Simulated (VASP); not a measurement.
Level of theory: PBEsol GGA, VASP's PBE PAW potentials (set 64) (plane waves; VASP).

A VASP calculation is set up with these files.

**POSCAR**
```
Li2Se
4.2735780
  1.0000000000   0.0000000000   0.0000000000
 -1.0000000000   1.0000000000   0.0000000000
  0.0000000000   0.0000000000   2.2145616624
Li Se
4 2
Cartesian
  0.0000000000   0.5000000000   1.2813852400
  0.5000000000   0.0000000000   1.2813852400
  0.5000000000   0.0000000000   0.5849897505
  0.0000000000   0.5000000000   0.5849897505
  0.0000000000   0.0000000000   1.6295719119
  0.5000000000   0.5000000000   0.9331985680
```

**INCAR**
```
! general
SYSTEM =Li2Se
PREC   =Accurate
ENCUT  =400
LREAL  =.FALSE.
LASPH  =.TRUE.

! electronic loop
EDIFF  =1E-6
NELM   =100
ALGO   =Normal
LMAXMIX=4

! smearing
ISMEAR =0
SIGMA  =0.272

! functional
GGA    =PS

! ions
ISIF   =2

! output
LWAVE  =.FALSE.
LCHARG =.FALSE.

! other
LDIPOL =.TRUE.
IDIPOL =3
DIPOL  =0.5 0.5 0.474
```

### KPOINTS
```
kpoints
0
G
11 11 1
```

POTCAR, in this order: Li_sv Se (PBE.64 set). Program: vasp_std.

The cell holds only 5 Å of vacuum, too thin for a field-free region between the slab's images. Values per volume refer to the whole cell.

Q: Estimate the energy per atom (σ→0), largest force, band gap (on the k-mesh).

A: 
```
Quantity                                                    Result
------------------------  ----------------------------------------
energy per atom (σ→0)                               -3.209 eV/atom
band gap (on the k-mesh)  none (metal, semimetal or under 0.01 eV)
largest force                                           1.337 eV/Å
```

OSZICAR:
```
...
DAV:  12    -0.193404812149E+02   -0.70469E-03   -0.14260E-03   912   0.187E-01    0.998E-02
DAV:  13    -0.193402986001E+02    0.18261E-03   -0.32742E-03   984   0.116E-01    0.368E-02
DAV:  14    -0.193403529409E+02   -0.54341E-04   -0.13640E-04  1008   0.526E-02    0.241E-02
DAV:  15    -0.193403874457E+02   -0.34505E-04   -0.98705E-05   736   0.311E-02    0.480E-03
DAV:  16    -0.193403929493E+02   -0.55036E-05   -0.14091E-05   840   0.127E-02    0.462E-03
DAV:  17    -0.193403943524E+02   -0.14031E-05   -0.48699E-06   616   0.698E-03    0.117E-03
DAV:  18    -0.193403946795E+02   -0.32715E-06   -0.10760E-06   744   0.344E-03
   1 F= -.19340395E+02 E0= -.19256270E+02  d E =-.168249E+00
```

The cell is an unrelaxed polar slab cut from antifluorite Li2Se, with Li on one face and Se on the other. Its missing gap belongs to this slab, not to bulk Li2Se, which is an insulator.
